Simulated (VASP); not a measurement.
Method: LDA (Ceperley-Alder, Perdew-Zunger), VASP's LDA PAW potentials (set 64) (plane waves; VASP).

The input files of a VASP run:

INCAR:
```
ALGO=Normal
EDIFF=1E-6
ENCUT=400
ISIF=2
ISMEAR=-1
LASPH=.TRUE.
LCHARG=.FALSE.
LMAXMIX=4
LREAL=.FALSE.
LWAVE=.FALSE.
NELM=100
PREC=Accurate
SIGMA=0.1
SYSTEM=Ca4Sb2O
```

File KPOINTS:
```
Automatic mesh
0
Gamma
4 4 4
0 0 0
```

**POSCAR**
```
Ca4Sb2O
1
   -2.3146470000     2.3146470000     8.0876560000
    2.3146470000    -2.3146470000     8.0876560000
    2.3146470000     2.3146470000    -8.0876560000
Ca O Sb
4 1 2
Direct
  0.5000000000   0.0000000000   0.5000000000
  0.0000000000   0.5000000000   0.5000000000
  0.3332000000   0.3332000000   0.0000000000
  0.6668000000   0.6668000000   0.0000000000
  0.5000000000   0.5000000000   0.0000000000
  0.1387000000   0.1387000000   0.0000000000
  0.8613000000   0.8613000000   0.0000000000
```

POTCAR, in this order: Ca_sv O Sb (LDA.64 set). Program: vasp_std.

What VASP printed:

**OSZICAR**
```
       N       E                     dE             d eps       ncg     rms          rms(c)
DAV:   1     0.500274107660E+03    0.50027E+03   -0.23743E+04   874   0.131E+03
DAV:   2     0.494773818918E+01   -0.49533E+03   -0.48985E+03   989   0.413E+02
DAV:   3    -0.365971224943E+02   -0.41545E+02   -0.41390E+02  1338   0.984E+01
DAV:   4    -0.391872140257E+02   -0.25901E+01   -0.25860E+01  1412   0.234E+01
DAV:   5    -0.393354848986E+02   -0.14827E+00   -0.14826E+00  1369   0.440E+00    0.114E+01
DAV:   6    -0.365836887222E+02    0.27518E+01   -0.15724E+01  1169   0.163E+01    0.596E+00
DAV:   7    -0.364584387597E+02    0.12525E+00   -0.17943E+00  1082   0.637E+00    0.327E+00
DAV:   8    -0.363851109984E+02    0.73328E-01   -0.33687E-01  1235   0.306E+00    0.647E-01
DAV:   9    -0.363826395872E+02    0.24714E-02   -0.95175E-02  1259   0.123E+00    0.328E-01
DAV:  10    -0.363818025338E+02    0.83705E-03   -0.26710E-02  1099   0.599E-01    0.116E-01
DAV:  11    -0.363817097249E+02    0.92809E-04   -0.32455E-03  1228   0.237E-01    0.426E-02
DAV:  12    -0.363817555473E+02   -0.45822E-04   -0.45378E-04  1244   0.776E-02    0.307E-02
DAV:  13    -0.363817385418E+02    0.17006E-04   -0.10621E-04  1075   0.396E-02    0.364E-03
DAV:  14    -0.363817393464E+02   -0.80460E-06   -0.83100E-06  1140   0.120E-02
   1 F= -.36381739E+02 E0= -.36380881E+02  d E =-.171588E-02
```

### OUTCAR
```
------------------------ aborting loop because EDIFF is reached ----------------------------------------
  FORCE on cell =-STRESS in cart. coord.  units (eV):
  Direction    XX          YY          ZZ          XY          YZ          ZX
  --------------------------------------------------------------------------------------
  Total       -2.3855337     -2.3855337     -2.7770531      0.0000000     -0.0000000      0.0000000
  in kB      -22.0517948    -22.0517948    -25.6709874      0.0000000     -0.0000000      0.0000000
  external PRESSURE =     -23.2581923 kB  Pullay stress =       0.0000000 kB
  volume of cell :      173.32
      direct lattice vectors                 reciprocal lattice vectors
    -2.314647000  2.314647000  8.087656000     0.000000000  0.216015660  0.061822610
     2.314647000 -2.314647000  8.087656000     0.216015660  0.000000000  0.061822610
     2.314647000  2.314647000 -8.087656000     0.216015660  0.216015660  0.000000000
  FREE ENERGIE OF THE ION-ELECTRON SYSTEM (eV)
  ---------------------------------------------------
  free  energy   TOTEN  =       -36.3817393464 eV

  energy  without entropy=      -36.3800234696  energy(sigma->0) =      -36.38088141
```
(Selected blocks of OUTCAR.)

File OUTCAR:
```
 val. band max:        4.2993522166   @ k =   0.0000   0.0000   0.0000

 cond. band min:       5.0808216698   @ k =   0.5000   0.5000   0.5000


 Fermi energy:         4.7343404051

 k-point     1 :       0.0000    0.0000    0.0000
  band No.  band energies     occupation
      1     -36.2203      2.00000
      2     -36.2162      2.00000
      3     -35.4855      2.00000
      4     -35.3829      2.00000
      5     -17.5719      2.00000
      6     -17.5524      2.00000
      7     -17.5341      2.00000
      8     -17.5341      2.00000
      9     -17.5235      2.00000
     10     -17.5235      2.00000
     11     -17.0468      2.00000
     12     -17.0468      2.00000
     13     -16.8814      2.00000
     14     -16.7755      2.00000
     15     -16.6346      2.00000
     16     -16.6346      2.00000
     17     -13.2139      2.00000
     18      -4.5850      2.00000
     19      -3.9316      2.00000
     20       0.6138      2.00000
     21       1.2079      2.00000
     22       1.2567      2.00000
     23       1.2567      2.00000
     24       3.4275      2.00000
     25       3.4275      2.00000
     26       4.2358      1.98642
     27       4.2994      1.97451
     28       4.2994      1.97451
     29       5.5031      0.00092
     30       5.7159      0.00011
     31       5.8807      0.00002
     32       5.9452      0.00001
     33       6.3101      0.00000

 k-point     2 :       0.2500    0.0000    0.0000
  band No.  band energies     occupation
      1     -36.2194      2.00000
      2     -36.2166      2.00000
      3     -35.4701      2.00000
      4     -35.3974      2.00000
      5     -17.5911      2.00000
      6     -17.5635      2.00000
      7     -17.5317      2.00000
      8     -17.5313      2.00000
      9     -17.5270      2.00000
     10     -17.5223      2.00000
     11     -17.0533      2.00000
     12     -16.9901      2.00000
     13     -16.8650      2.00000
     14     -16.7896      2.00000
     15     -16.7738      2.00000
...
```

At this cut-off the stress carries a Pulay error, which pulls relaxed volumes low. Unless said otherwise, spin-orbit coupling is left out, though it shifts the bands of the heavy elements here.

The structure comes from a measured Ca4Sb2O entry of the Crystallography Open Database, whose conditions weren't checked. The cell was not relaxed at this level. The k-mesh is coarse (spacing up to 0.48 per Å, 2π included), so the numbers may not be converged in it.
